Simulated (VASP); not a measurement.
Calculation: PBEsol GGA, VASP's PBE PAW potentials (set 64) (plane waves; VASP). Each cell was relaxed at this level, without spin-orbit coupling.

Question: Which of these comes out without a gap?
(A) KF, Fm-3m (225)
(B) Sr, Fm-3m (225)
(C) La2O3, P-3m1 (164)
(D) TiO2, P4_2/mnm (136)

Answer: B, Sr, Fm-3m (225). The others have gaps of 3.78 eV (La2O3, P-3m1 (164)), 6.12 eV (KF, Fm-3m (225)), 1.83 eV (TiO2, P4_2/mnm (136)).
